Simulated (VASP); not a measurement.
The cell holds one BN (hex) bilayer, with vacuum along c. Ionisation potential and electron affinity count from the cell's own band edges, surface states included.

```yaml
crystal:
  lattice:
    - [2.51216, 0.00000, 0.00000]
    - [-1.25608, 2.17560, 0.00000]
    - [0.00000, 0.00000, 22.06665]
  atoms:
    - { symbol: B, position: [0.66667, 0.33333, 0.41386] }
    - { symbol: B, position: [0.33333, 0.66667, 0.58614] }
    - { symbol: N, position: [0.33333, 0.66667, 0.41386] }
    - { symbol: N, position: [0.66667, 0.33333, 0.58614] }
```

Level of theory: PBE GGA, VASP's PBE PAW potentials (set 64) (plane waves; VASP). Run with 500 eV cut-off, 12×12×1 Γ-centred mesh, Gaussian smearing of 0.050 eV, potentials B N.

**Question.** Predict its energy to cut it from the bulk, per area, ionisation potential, electron affinity, band gap (on the k-mesh).

**Answer.** 
```yaml
energy_to_cut_it_from_the_bulk_per_area: 0.0 meV/Å²
ionisation_potential: 5.83 eV
electron_affinity: 1.22 eV
band gap (on the k-mesh): 4.61 eV
```

The cell is a sheet with vacuum, built from BN (hex).
